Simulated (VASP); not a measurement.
# LaP (P4/nmm) in VASP: a series of runs

The runs below take LaP through relaxation of shape and atoms at fixed volume, single point, with PBEsol.

All numbers are computed with VASP 6.6.1; they aren't measurements. Logs are shortened: lines on timing, memory, paths and dates and some standing lists are left out, and cuts for length are marked.

## Step 1: The structure

The structure is tetragonal, space group P4/nmm (No. 129). The conventional cell has a = 5.186 Å, b = 5.186 Å, c = 3.624 Å, α = 90.00°, β = 90.00°, γ = 90.00°. La (site symmetry 4mm) is surrounded by 4 P at 2.91 Å. P (site symmetry -4m2) is surrounded by 4 La at 2.91 Å.

The cell comes from a database or a generator and needn't be the stable form of this composition.

## Step 2: Relaxation of shape and atoms at fixed volume, PBEsol

Contents of INCAR:

```
PREC = Accurate ; ENCUT = 600
EDIFF = 1E-6 ; ISMEAR = 0
SIGMA = 0.05 ; LREAL = False
LASPH = True ; NELM = 100
ALGO = Normal ; ISIF = 4
LWAVE = False ; LCHARG = False
GGA = PS ; IBRION = 2
NSW = 60 ; EDIFFG = -0.01
```

Contents of KPOINTS:

```
Automatic mesh
0
Gamma
  6 6 8
```

Contents of POSCAR:

```
LaP
1.0
    5.1855204020      0.0000000000      0.0000000000
    0.0000000000      5.1855204020      0.0000000000
    0.0000000000      0.0000000000      3.6238979719
La P
2 2
Direct
    0.5000000000      0.0000000000      0.3660917388
    0.0000000000      0.5000000000      0.6339082612
    0.0000000000      0.0000000000      0.0000000000
    0.5000000000      0.5000000000      0.0000000000
```

Potentials or basis: VASP PAW PBE potentials, release 64 (La, P).

On the command line:

```sh
cat potpaw_PBE.64/La/POTCAR potpaw_PBE.64/P/POTCAR > POTCAR
mpirun -np 1 vasp_std > vasp.out
```

OUTCAR:

```text
PREC = Accurate
   ENCUT = 600
   EDIFF = 1E-6
   ISMEAR = 0
   LREAL = False
   LASPH = True
   NELM = 100
   ISIF = 4
   GGA = PS
   IBRION = 2
   NSW = 60
   EDIFFG = -0.01

 ion  position               nearest neighbor table
   1  0.500  0.000  0.366-   3 2.91   4 2.91   4 2.91   3 2.91
   2  0.000  0.500  0.634-   3 2.91   4 2.91   3 2.91   4 2.91
   3  0.000  0.000  0.000-   1 2.91   2 2.91   2 2.91   1 2.91
   4  0.500  0.500  0.000-   1 2.91   2 2.91   1 2.91   2 2.91

  LATTYP: Found a simple tetragonal cell.
 ALAT       =     5.1855204020
 C/A-ratio  =     0.6988494290

  Lattice vectors:

 A1 = (   5.1855204020,   0.0000000000,   0.0000000000)
 A2 = (   0.0000000000,   5.1855204020,   0.0000000000)
 A3 = (   0.0000000000,   0.0000000000,   3.6238979719)

Analysis of symmetry for initial positions (statically):
=====================================================================
 Subroutine PRICEL returns:
 Original cell was already a primitive cell.

 Routine SETGRP: Setting up the symmetry group for a
 simple tetragonal supercell.

 Subroutine GETGRP returns: Found 16 space group operations
 (whereof  8 operations were pure point group operations)
 out of a pool of 16 trial point group operations.

The static configuration has the point symmetry D_2d.
 The point group associated with its full space group is D_4h.

Analysis of symmetry for dynamics (positions and initial velocities):
=====================================================================
 Subroutine PRICEL returns:
 Original cell was already a primitive cell.

 Routine SETGRP: Setting up the symmetry group for a
 simple tetragonal supercell.

 Subroutine GETGRP returns: Found 16 space group operations
 (whereof  8 operations were pure point group operations)
 out of a pool of 16 trial point group operations.

The dynamic configuration has the point symmetry D_2d.
 The point group associated with its full space group is D_4h.

 Subroutine INISYM returns: Found 16 space group operations
 (whereof  8 operations are pure point group operations),
 and found     1 'primitive' translations

----------------------------------------------------------------------------------------

                                     Primitive cell

  volume of cell :      97.4452

  direct lattice vectors                    reciprocal lattice vectors
     5.185520402  0.000000000  0.000000000     0.192844676  0.000000000  0.000000000
     0.000000000  5.185520402  0.000000000     0.000000000  0.192844676  0.000000000
     0.000000000  0.000000000  3.623897972     0.000000000  0.000000000  0.275945959

  length of vectors
     5.185520402  5.185520402  3.623897972     0.192844676  0.192844676  0.275945959

  position of ions in fractional coordinates (direct lattice)
     0.500000000  0.000000000  0.366091739
     0.000000000  0.500000000  0.633908261
     0.000000000  0.000000000  0.000000000
     0.500000000  0.500000000  0.000000000

  ion indices of the primitive-cell ions
   primitive index   ion index
                 1           1
                 2           2
                 3           3
                 4           4

----------------------------------------------------------------------------------------

 KPOINTS: Automatic mesh

Automatic generation of k-mesh.
 Grid dimensions read from file:
 generate k-points for:    6    6    8

 Generating k-lattice:

  Cartesian coordinates                     Fractional coordinates (reciprocal lattice)
     0.032140779  0.000000000  0.000000000     0.166666667  0.000000000  0.000000000
     0.000000000  0.032140779  0.000000000     0.000000000  0.166666667  0.000000000
     0.000000000  0.000000000  0.034493245     0.000000000  0.000000000  0.125000000

  Length of vectors
     0.032140779  0.032140779  0.034493245

  Shift w.r.t. Gamma in fractional coordinates (k-lattice)
     0.000000000  0.000000000  0.000000000

 Subroutine IBZKPT returns following result:
 ===========================================

 Found     50 irreducible k-points:

 Following reciprocal coordinates:
            Coordinates               Weight
  0.000000  0.000000  0.000000      1.000000
  0.166667  0.000000  0.000000      4.000000
  0.333333  0.000000  0.000000      4.000000
  0.500000  0.000000  0.000000      2.000000
  0.166667  0.166667  0.000000      4.000000
  0.333333  0.166667  0.000000      8.000000
[... 16 lines left out ...]
  0.333333  0.000000  0.250000      8.000000
  0.500000  0.000000  0.250000      4.000000
 [... further k-points ...]
   k-points           NKPTS =     50   k-points in BZ     NKDIM =     50   number of bands    NBANDS=     20
   number of dos      NEDOS =    301   number of ions     NIONS =      4
   total plane-waves  NPLWV =  52920
   dimension x,y,z NGX =    42 NGY =   42 NGZ =   30
   dimension x,y,z NGXF=    84 NGYF=   84 NGZF=   60
   ions per type =               2   2
   NGX,Y,Z   is equivalent  to a cutoff of  13.47, 13.47, 13.76 a.u.
   NGXF,Y,Z  is equivalent  to a cutoff of  26.93, 26.93, 27.52 a.u.
 SYSTEM =  unknown system
   PREC   = accura    normal or accurate (medium, high low for compatibility)
   ISTART =      0    job   : 0-new  1-cont  2-samecut
   ICHARG =      2    charge: 1-file 2-atom 10-const
   ISPIN  =      1    spin polarized calculation?
   LNONCOLLINEAR =      F non collinear calculations
   LSORBIT =      F    spin-orbit coupling
   LASPH  =      T    aspherical Exc in radial PAW
   ENCUT  =  600.0 eV  44.10 Ry    6.64 a.u.  10.36 10.36  7.24*2*pi/ulx,y,z
   NELM   =    100;   NELMIN=  2; NELMDL= -5     # of ELM steps
   EDIFF  = 0.1E-05   stopping-criterion for ELM
   LREAL  =      F    real-space projection
   EDIFFG = -.1E-01   stopping-criterion for IOM
   NSW    =     60    number of steps for IOM
   IBRION =      2    ionic relax: 0-MD 1-quasi-New 2-CG
   NFREE  =      1    steps in history (QN), initial steepest desc. (CG)
   ISIF   =      4    stress and relaxation
   ISYM   =      2    0-nonsym 1-usesym 2-fastsym
   POTIM  = 0.5000    time-step for ionic-motion
   TEBEG  =    0.0;   TEEND  =   0.0 temperature during run
   PSTRESS=    0.0 pullay stress
   NELECT =      32.0000    total number of electrons
   NUPDOWN=      -1.0000    fix difference up-down
   EMIN   =  10.00;   EMAX   =-10.00  energy-range for DOS
   EFERMI =   0.00;   METHOD = LEGACY
   ISMEAR =     0;   SIGMA  =   0.05  broadening in eV -4-tet -1-fermi 0-gaus
   EFERMI_NEDOS =   21; number of points for ismear=-14 and -15
   IALGO  =     38    algorithm
   IMIX   =      4    mixing-type and parameters
     AMIX     =   0.40;   BMIX     =  1.00
     AMIX_MAG =   1.60;   BMIX_MAG =  1.00
  volume/ion in A,a.u.               =      24.36       164.40
  Fermi-wavevector in a.u.,A,eV,Ry     =   1.129461  2.134372 17.356712  1.275682
  Thomas-Fermi vector in A             =   2.266155
   LORBIT       =      0    0 simple, 1 ext, 2 COOP (PROOUT), +10 PAW based schemes
   GGA     = PS    functional components
   LHFCALC =     F    Hartree Fock is set to
   AEXX    =    0.0000 exact exchange contribution
   IVDW    =     0    specifies the selected vdW correction
   LEPSILON=     F    determine dielectric tensor
   LRPA    =     F    only Hartree local field effects (RPA)
 conjugate gradient relaxation of ions
 non-spin polarized calculation
 Gauss-broadening in eV      SIGMA  =   0.05
  energy-cutoff  :      600.00
  volume of cell :       97.45
 maximum number of plane-waves:      3294
 NGX is ok and might be reduce to    42
   NGX = 21   NGY = 21   NGZ = 15

--------------------------------------- Ionic step        1  -------------------------------------------

 number of electron      32.0000002 magnetization

 Free energy of the ion-electron system (eV)
  ---------------------------------------------------
  ext. energy  EPLUGINS =         0.00000000
  ---------------------------------------------------
  free energy    TOTEN  =       -27.41158326 eV

  energy without entropy =      -27.41108700  energy(sigma->0) =      -27.41133513

------------------------ aborting loop because EDIFF is reached ----------------------------------------

  FORCE on cell =-STRESS in cart. coord.  units (eV):
  Direction    XX          YY          ZZ          XY          YZ          ZX
  --------------------------------------------------------------------------------------
  -------------------------------------------------------------------------------------
  Total       -0.9697002     -0.9697002     -0.7534149      0.0000000      0.0000000      0.0000000
  in kB      -15.9436380    -15.9436380    -12.3875124      0.0000000      0.0000000      0.0000000
  external PRESSURE =     -14.7582628 kB  Pullay stress =       0.0000000 kB
[... 213 lines left out ...]
  energy  without entropy=      -27.4128176862  energy(sigma->0) =      -27.41315236

--------------------------------------- Ionic step        7  -------------------------------------------

 number of electron      32.0000001 magnetization

 Free energy of the ion-electron system (eV)
  ---------------------------------------------------
  ext. energy  EPLUGINS =         0.00000000
  ---------------------------------------------------
  free energy    TOTEN  =       -27.41356323 eV

  energy without entropy =      -27.41289230  energy(sigma->0) =      -27.41322776

 E-fermi :   8.3412     XC(G=0): -10.4150

 val. band max:        8.3365635499   @ k =   0.0000   0.0000   0.0000
 cond. band min:       8.4647139145   @ k =   0.1667   0.0000   0.0000
 fundamental gap:      0.1281503646
 Fermi energy:         8.3411686108

 k-point     1 :       0.0000    0.0000    0.0000
  band No.  band energies     occupation
      1     -24.0941      2.00000
      2     -23.9553      2.00000
      3      -8.2279      2.00000
      4      -8.2279      2.00000
      5      -7.5528      2.00000
      6      -7.5528      2.00000
[... 12 lines left out ...]
     19      10.2287      0.00000
[... 513 lines left out ...]
      4      -8.1248      2.00000
      5      -7.8228      2.00000
      6      -7.8228      2.00000
[... 12 lines left out ...]
     19      10.2497      0.00000
     20      10.2497      0.00000

 [... further k-points ...]
[... 5 lines left out ...]
  --------------------------------------------------------------------------------------
  -------------------------------------------------------------------------------------
  Total       -0.6992152     -0.6992152     -0.6908596      0.0000000      0.0000000      0.0000000
  in kB      -11.4963719    -11.4963719    -11.3589897      0.0000000      0.0000000      0.0000000
  external PRESSURE =     -11.4505778 kB  Pullay stress =       0.0000000 kB
[... 19 lines left out ...]
  FREE ENERGIE OF THE ION-ELECTRON SYSTEM (eV)
  ---------------------------------------------------
  free  energy   TOTEN  =       -27.4135632283 eV

  energy  without entropy=      -27.4128922973  energy(sigma->0) =      -27.41322776

 reached required accuracy - stopping structural energy minimisation
```

Run time: 4.3 min. Hardware: 1 thread of Intel Xeon 6975P-C (Granite Rapids), shared host; peak memory 0.31 GiB.

What came out:

- Free energy: -27.4136 eV
- Energy gained by relaxing: 0.5 meV/atom
- Ionic steps: 7
- Pressure after relaxing: -1.1 GPa
- Largest force after relaxing: 0.004 eV/Å
- Band gap on the k mesh: none (metal or under the smearing width)

Forces on the atoms (eV/Å):
```
La   0.000  0.000 -0.004
La   0.000  0.000  0.004
P    0.000  0.000  0.000
P    0.000  0.000  0.000
```

The path:
| step | energy change (eV) | largest force (eV/Å) | pressure (GPa) | volume (Å³) |
| --- | --- | --- | --- | --- |
| 1 | 0.0000 | 0.0756 | -1.48 | 97.45 |
| 2 | -0.0008 | 0.0629 | -1.40 | 97.45 |
| 3 | -0.0014 | 0.0377 | -1.24 | 97.45 |
| 4 | -0.0018 | 0.0228 | -1.20 | 97.45 |
| 5 | -0.0019 | 0.0107 | -1.17 | 97.45 |
| 6 | -0.0019 | 0.0140 | -1.11 | 97.45 |
| 7 | -0.0020 | 0.0035 | -1.15 | 97.45 |

Final structure:
```yaml
crystal:
  lattice:
    - [5.17771, 0.00000, 0.00000]
    - [0.00000, 5.17771, 0.00000]
    - [0.00000, 0.00000, 3.63484]
  atoms:
    - { symbol: La, position: [0.50000, 0.00000, 0.36025] }
    - { symbol: La, position: [0.00000, 0.50000, 0.63975] }
    - { symbol: P, position: [0.00000, 0.00000, 0.00000] }
    - { symbol: P, position: [0.50000, 0.50000, 0.00000] }
```

Caveat: the PAW data sets were made with another functional, which shifts forces and pressure a little. The run has no spin-orbit coupling, so splittings on La are missing.

[end of part 1 of 2]
